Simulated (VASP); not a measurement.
Given:

```xyz
2
Lattice="1.2451 -2.1566 0.0000 1.2451 2.1566 0.0000 0.0000 0.0000 4.0232" Properties=species:S:1:pos:R:3 pbc="T T T"
Co     1.2451     0.7189     1.0058
Co     1.2451    -0.7189     3.0174
```
Starting moments (μB, in the order of the record's atoms Co Co): 1.6 1.6.

The numbers are results of PBE GGA, VASP's PBE PAW potentials (set 64) (plane waves; VASP 6.6.1), not measurements. Run with 480 eV cut-off, 16×16×8 Γ-centred mesh, first-order Methfessel-Paxton smearing of 0.10 eV, potentials Co.

Each row applies one change to this cell, which was relaxed at other settings and keeps the small stress of the first row; at a fixed cut-off the stress holds a Pulay part, so it need not integrate to ΔE exactly. Stress is in GPa, positive when the cell is compressed.

| change | ΔE (meV/atom) | σxx | σyy | σzz | largest shear component, with its sign (GPa) | largest force (eV/Å) | moment (μB) |
|---|---|---|---|---|---|---|---|
| none | 0.0 | -0.33 | -0.33 | -0.04 | 0.00 | 0.000 | 3.14 |
| atom 1 (Co) moved by 0.075 Å along x | 3.9 | -0.35 | -0.19 | 0.33 | 1.27 | 0.196 | 3.14 |
| atom 1 (Co) moved by 0.075 Å along y | 3.9 | 1.06 | -1.62 | 0.34 | 0.00 | 0.192 | 3.14 |
| isotropic strain of +0.5 % | 1.8 | -3.46 | -3.46 | -3.21 | 0.00 | 0.000 | 3.15 |
| biaxial strain of -0.5 % in the xy plane | 0.8 | 2.49 | 2.49 | 1.14 | 0.00 | 0.000 | 3.14 |
| isotropic strain of -3.0 % | … | … | … | … | … | … | … |
| atom 2 (Co) moved by 0.025 Å along y | 0.5 | -0.69 | 0.05 | 0.01 | 0.00 | 0.070 | 3.14 |
| biaxial strain of -1.0 % in the yz plane with the ions relaxed | … | … | … | … | … | … | … |

Q: Some entries are withheld; supply them.

A: 
- biaxial strain of -1.0 % in the yz plane with the ions relaxed, ΔE (meV/atom): 3.5
- biaxial strain of -1.0 % in the yz plane with the ions relaxed, σxx: 2.64
- biaxial strain of -1.0 % in the yz plane with the ions relaxed, σyy: 4.93
- biaxial strain of -1.0 % in the yz plane with the ions relaxed, σzz: 5.64
- biaxial strain of -1.0 % in the yz plane with the ions relaxed, largest shear component, with its sign (GPa): 0.00
- biaxial strain of -1.0 % in the yz plane with the ions relaxed, largest force (eV/Å): 0.000
- biaxial strain of -1.0 % in the yz plane with the ions relaxed, moment (μB): 3.13
- isotropic strain of -3.0 %, ΔE (meV/atom): 66.5
- isotropic strain of -3.0 %, σxx: 24.82
- isotropic strain of -3.0 %, σyy: 24.82
- isotropic strain of -3.0 %, σzz: 24.61
- isotropic strain of -3.0 %, largest shear component, with its sign (GPa): 0.00
- isotropic strain of -3.0 %, largest force (eV/Å): 0.000
- isotropic strain of -3.0 %, moment (μB): 3.09

Failed runs are left out, and for metals the shear rows, which the mesh's noise covers.

The compound is Co in the hcp structure. The spin order is the one that the start imposed; others were not tried in this run.
